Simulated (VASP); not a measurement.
Computed with LDA (Ceperley-Alder, Perdew-Zunger), VASP's LDA PAW potentials (set 64) (plane waves; VASP).

VASP ran on this input.

**POSCAR**
```
PbTe
1
    0.0000000000     2.8808957139     2.8808957139
    2.8808957139     0.0000000000     2.8808957139
    2.8808957139     2.8808957139    -0.0000000000
Te Pb
1 1
Direct
  0.5000000000   0.5000000000   0.5000000000
  0.0000000000   1.0000000000   0.0000000000
```

**KPOINTS**
```
kpoints
0
gamma
8 8 8
```

INCAR:
```
SYSTEM  =  PbTe
NELM  =  100   # most electronic steps
PREC  =  Accurate
ISMEAR  =  0   # Gaussian
EDIFFG  =  -0.02   # ionic stop
EDIFF  =  1E-6   # SCF stop (eV)
ALGO  =  Normal   # blocked Davidson
LREAL  =  .FALSE.   # projection in real space or not
LCHARG  =  .FALSE.
PSTRESS  =  300   # kbar
SIGMA  =  0.05
IBRION  =  2
ENCUT  =  500   # plane-wave cut-off (eV)
ISIF  =  3   # ions, shape and volume
LMAXMIX  =  4
LWAVE  =  .FALSE.
NSW  =  40
LASPH  =  .TRUE.
```

POTCAR, in this order: Te Pb_d (LDA.64 set). Program: vasp_std.

The run wrote:

**OSZICAR**
```
       N       E                     dE             d eps       ncg     rms          rms(c)
DAV:   1     0.152727665208E+03    0.15273E+03   -0.94114E+03   812   0.146E+03
DAV:   2     0.250290831592E+01   -0.15022E+03   -0.14747E+03   842   0.360E+02
DAV:   3    -0.740059935589E+01   -0.99035E+01   -0.96599E+01  1100   0.960E+01
DAV:   4    -0.763163844946E+01   -0.23104E+00   -0.23097E+00   998   0.162E+01
DAV:   5    -0.763879825436E+01   -0.71598E-02   -0.71597E-02  1170   0.259E+00    0.878E+00
DAV:   6    -0.757092111212E+01    0.67877E-01   -0.88745E-02  1186   0.367E+00    0.549E+00
DAV:   7    -0.755535453784E+01    0.15567E-01   -0.66028E-02  1120   0.224E+00    0.436E-01
DAV:   8    -0.755355345598E+01    0.18011E-02   -0.10614E-02  1036   0.129E+00    0.257E-01
DAV:   9    -0.755360650808E+01   -0.53052E-04   -0.76442E-04   980   0.218E-01    0.931E-02
DAV:  10    -0.755360232675E+01    0.41813E-05   -0.16352E-05  1016   0.332E-02    0.288E-02
DAV:  11    -0.755360249623E+01   -0.16948E-06   -0.47083E-06   954   0.151E-02
   1 F= 0.14005251E+01 E0= 0.14005257E+01  d E =0.140053E+01
```

File OUTCAR:
```
------------------------ aborting loop because EDIFF is reached ----------------------------------------
  FORCE on cell =-STRESS in cart. coord.  units (eV):
  Direction    XX          YY          ZZ          XY          YZ          ZX
  --------------------------------------------------------------------------------------
  Total        8.9240937      8.9240937      8.9240937     -0.0000000      0.0000000     -0.0000000
  in kB      298.9937401    298.9937401    298.9937401     -0.0000000      0.0000000     -0.0000000
  external PRESSURE =      -1.0062599 kB  Pullay stress =     300.0000000 kB
  volume of cell :       47.82
      direct lattice vectors                 reciprocal lattice vectors
     0.000000000  2.880895714  2.880895714    -0.173557133  0.173557133  0.173557133
     2.880895714  0.000000000  2.880895714     0.173557133 -0.173557133  0.173557133
     2.880895714  2.880895714  0.000000000     0.173557133  0.173557133 -0.173557133
  FREE ENERGIE OF THE ION-ELECTRON SYSTEM (eV)
  ---------------------------------------------------
  free  energy   TOTEN  =        -7.5536024962 eV

  energy  without entropy=       -7.5536013776  energy(sigma->0) =       -7.55360194
  enthalpy is  TOTEN    =         1.4005251324 eV   P V=        8.9541276286

 reached required accuracy - stopping structural energy minimisation
```
(Selected blocks of OUTCAR.)

The compound is PbTe, held in the rock salt structure by symmetry; real PbTe turns into other, denser phases well below this pressure. It was relaxed first under an external pressure of 30 GPa.
